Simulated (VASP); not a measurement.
# NaFeAs in VASP: notebook, part 2 of 2

VASP 6.6.1. Earlier steps stand in the parts before.

## Step 3: Single point, PBE+D3(BJ)

This run uses another cell than the first one, of 59.76 Å³/atom, 1.072 times its volume.

INCAR reads:

```
SYSTEM = NaFeAs
PREC     = Accurate       ! precision mode
ENCUT    = 520            ! plane-wave cutoff, eV
EDIFF    = 1E-7           ! SCF threshold, eV
ISMEAR   = 0              ! smearing method
SIGMA    = 0.05           ! smearing width, eV
LREAL    = .FALSE.        ! projectors in reciprocal space
LASPH    = .TRUE.         ! aspherical terms in the spheres
NELM     = 100            ! most SCF steps
ALGO     = Fast           ! electronic algorithm
ISIF     = 2              ! what is computed and relaxed
LWAVE    = .FALSE.        ! write WAVECAR
LCHARG   = .FALSE.        ! write CHGCAR
LDIPOL   = .TRUE.       
IDIPOL   = 3            
DIPOL    = 0.5 0.5 0.500
GGA      = PE             ! functional
IVDW     = 12             ! dispersion correction
NBANDS   = 29             ! bands
```

KPOINTS reads:

```
regular mesh
0
G
  10 10 1
  0 0 0
```

POSCAR reads:

```
NaFeAs
1.0
    3.9500000000      0.0000000000      0.0000000000
    0.0000000000      3.9500000000      0.0000000000
    0.0000000000      0.0000000000     22.9800000000
Na As Fe
2 2 2
Direct
    0.0000000000      0.5000000000      0.3916449086
    0.5000000000      0.0000000000      0.6083550914
    0.5000000000      0.0000000000      0.4377719756
    0.0000000000      0.5000000000      0.5622280244
    0.0000000000      0.0000000000      0.5000000000
    0.5000000000      0.5000000000      0.5000000000
```

Potentials or basis: VASP PAW PBE potentials, release 64 (Na_pv, As, Fe).

On the command line:

```
cat potpaw_PBE.64/Na_pv/POTCAR potpaw_PBE.64/As/POTCAR potpaw_PBE.64/Fe/POTCAR > POTCAR
mpirun -np 1 vasp_std > vasp.out
```

OUTCAR:

```text
SYSTEM = NaFeAs
   PREC = Accurate
   ENCUT = 520
   EDIFF = 1E-7
   ISMEAR = 0
   LREAL = .FALSE.
   LASPH = .TRUE.
   NELM = 100
   ISIF = 2
   GGA = PE
   IVDW = 12
 IVDW          = 12

 ion  position               nearest neighbor table
   1  0.000  0.500  0.392-
   2  0.500  0.000  0.608-
   3  0.500  0.000  0.438-   5 2.44   6 2.44   6 2.44   5 2.44
   4  0.000  0.500  0.562-   5 2.44   6 2.44   5 2.44   6 2.44
   5  0.000  0.000  0.500-   3 2.44   4 2.44   4 2.44   3 2.44   6 2.79   6 2.79   6 2.79   6 2.79

   6  0.500  0.500  0.500-   3 2.44   4 2.44   3 2.44   4 2.44   5 2.79   5 2.79   5 2.79   5 2.79

  LATTYP: Found a simple tetragonal cell.
 ALAT       =     3.9500000000
 C/A-ratio  =     5.8177215190

  Lattice vectors:

 A1 = (   3.9500000000,   0.0000000000,   0.0000000000)
 A2 = (   0.0000000000,   3.9500000000,   0.0000000000)
 A3 = (   0.0000000000,   0.0000000000,  22.9800000000)

Analysis of symmetry for initial positions (statically):
=====================================================================
 Subroutine PRICEL returns:
 Original cell was already a primitive cell.

 Routine SETGRP: Setting up the symmetry group for a
 simple tetragonal supercell.
[... 190 lines left out ...]
      2     -24.9962      2.00000
      3     -24.9733      2.00000
      4     -24.9733      2.00000
      5     -24.9733      2.00000
      6     -24.9733      2.00000
[... 661 lines left out ...]
     28       3.5788      0.00000
     29       4.2444      0.00000

------------------------ aborting loop because EDIFF is reached ----------------------------------------

 vacuum level on the upper side and lower side of the slab       (xc-potential included)        -0.113        -0.113

 Edisp (eV)   -1.41807

 E8    (eV) :    -0.6663

  FORCE on cell =-STRESS in cart. coord.  units (eV):
  Direction    XX          YY          ZZ          XY          YZ          ZX
  --------------------------------------------------------------------------------------
  -------------------------------------------------------------------------------------
  Total      -6.13608    -6.13608    -5.49718     0.00000     0.00000     0.00000
  in kB     -27.41938   -27.41938   -24.56443     0.00000     0.00000     0.00000
  external pressure =      -26.47 kB  Pullay stress =        0.00 kB

 VOLUME and BASIS-vectors are now :
 -----------------------------------------------------------------------------
  energy-cutoff  :      520.00
  volume of cell :      358.55
      direct lattice vectors                 reciprocal lattice vectors
     3.950000000  0.000000000  0.000000000     0.253164557  0.000000000  0.000000000
     0.000000000  3.950000000  0.000000000     0.000000000  0.253164557  0.000000000
     0.000000000  0.000000000 22.980000000     0.000000000  0.000000000  0.043516101

 POSITION                                       TOTAL-FORCE (eV/Angst)
 -----------------------------------------------------------------------------------
      0.00000      1.97500      9.00000         0.000000      0.000000      0.250588
      1.97500      0.00000     13.98000        -0.000000      0.000000     -0.250588
      1.97500      0.00000     10.06000         0.000000      0.000000      1.481704
      0.00000      1.97500     12.92000         0.000000      0.000000     -1.481704
      0.00000      0.00000     11.49000         0.000000      0.000000      0.000000
      1.97500      1.97500     11.49000         0.000000      0.000000      0.000000
 -----------------------------------------------------------------------------------
    total drift:                                0.000000      0.000000      0.000000

  FREE ENERGIE OF THE ION-ELECTRON SYSTEM (eV)
  ---------------------------------------------------
  free  energy   TOTEN  =       -30.9000101874 eV

  energy  without entropy=      -30.8954854122  energy(sigma->0) =      -30.89774780

 vacuum level on the upper side and lower side of the slab         1.742         1.742
```

stdout:

```text
POSCAR found type information on POSCAR NaAsFe
 POSCAR found :  3 types and       6 ions
 scaLAPACK will be used
 LDA part: xc-table for (Slater+PW92), standard interpolation
 POSCAR, INCAR and KPOINTS ok, starting setup
 FFT: planning ... GRIDC
 FFT: planning ... GRID_SOFT
 FFT: planning ... GRID
 WAVECAR not read
 entering main loop
```

Run time: 4.3 min. Hardware: 1 thread of AMD EPYC 9R45 (Zen 5), shared host; peak memory 0.5 GiB.

What came out:

- Free energy: -30.9000 eV
- Largest force: 1.482 eV/Å
- Band gap on the k mesh: none (metal or under the smearing width)
- Dispersion energy per atom: -0.236 eV

Forces in eV/Å, atoms in the order of the input:
```
Na   0.000  0.000  0.251
Na   0.000  0.000 -0.251
As   0.000  0.000  1.482
As   0.000  0.000 -1.482
Fe   0.000  0.000  0.000
Fe   0.000  0.000  0.000
```

Spin polarisation is off, so any magnetic state and its effect on volume and gap are missing.

## Step 4: Single point, LDA

INCAR reads:

```
SYSTEM = NaFeAs
ALGO = Fast
DIPOL = 0.5 0.5 0.500
EDIFF = 1E-6
ENCUT = 520
GGA = CA
IDIPOL = 3
ISIF = 2
ISMEAR = 0
LASPH = .TRUE.
LCHARG = .FALSE.
LDIPOL = .TRUE.
LREAL = .FALSE.
LWAVE = .FALSE.
NBANDS = 29
NELM = 100
PREC = Accurate
SIGMA = 0.05
```

KPOINTS reads:

```
k-points
0
G
  10 10 1
  0 0 0
```

POSCAR reads:

```
NaFeAs
1.0
    3.8150683777      0.0000000000      0.0000000000
    0.0000000000      3.8150683777      0.0000000000
    0.0000000000      0.0000000000     22.9800000000
Na As Fe
2 2 2
Direct
    0.0000000000      0.5000000000      0.3934213897
    0.5000000000      0.0000000000      0.6065786823
    0.5000000000      0.0000000000      0.4423022281
    0.0000000000      0.5000000000      0.5576977311
    0.0000000000      0.0000000000      0.4999999843
    0.5000000000      0.5000000000      0.4999999843
```

Potentials or basis: VASP PAW LDA potentials, release 64 (Na_pv, As, Fe).

On the command line:

```
cat potpaw_LDA.64/Na_pv/POTCAR potpaw_LDA.64/As/POTCAR potpaw_LDA.64/Fe/POTCAR > POTCAR
mpirun -np 1 vasp_std > vasp.out
```

Run time: 3 min. Hardware: 1 thread of AMD EPYC 9R45 (Zen 5), shared host; peak memory 0.37 GiB.

Results (log left out):

```
Free energy            : -33.9171 eV
Largest force          : 0.651 eV/Å
Band gap on the k mesh : none (metal or under the smearing width)
```

Forces in eV/Å, atoms in the order of the input:
```
Na   0.000  0.000  0.157
Na   0.000  0.000 -0.157
As   0.000  0.000  0.651
As   0.000  0.000 -0.651
Fe   0.000  0.000  0.000
Fe   0.000  0.000  0.000
```

Levels at points of the mesh, in eV from the Fermi level:
```
           k point  band 17  band 18  band 19  band 20  band 21  band 22  band 23  band 24
(0.00, 0.00, 0.00)    -0.67    -0.42     0.12     0.24     0.24     0.71     0.81     1.72
(0.50, 0.00, 0.00)    -0.96    -0.96    -0.71    -0.71     0.86     0.86     2.21     2.21
(0.50, 0.50, 0.00)    -1.64    -1.64    -0.53    -0.53    -0.21    -0.21     1.10     1.10
```

## Step 5: Summary

```csv
level,potentials or basis,cell,further INCAR settings,gap on the mesh (eV),largest force (eV/Å)
PBE+D3(BJ),"VASP PAW PBE potentials, release 64 (Na_pv, As, Fe)","P4/nmm, 55.74 Å³/atom",ALGO = Fast; EDIFF = 1e-06; NBANDS = 29,none,0.03
PBE+D3(BJ),"VASP PAW PBE potentials, release 64 (Na_pv, As, Fe)","P4/nmm, 59.76 Å³/atom",ALGO = Fast; EDIFF = 1e-07; NBANDS = 29,none,1.48
LDA,"VASP PAW LDA potentials, release 64 (Na_pv, As, Fe)","P4/nmm, 55.74 Å³/atom",ALGO = Fast; EDIFF = 1e-06; NBANDS = 29,none,0.65
```

Alike in all rows: task single point; no spin polarisation; k mesh 10 × 10 × 1; cutoff (eV) 520; smearing gaussian 0.05 eV.

Absolute energies hang on the potentials; compare differences alone.
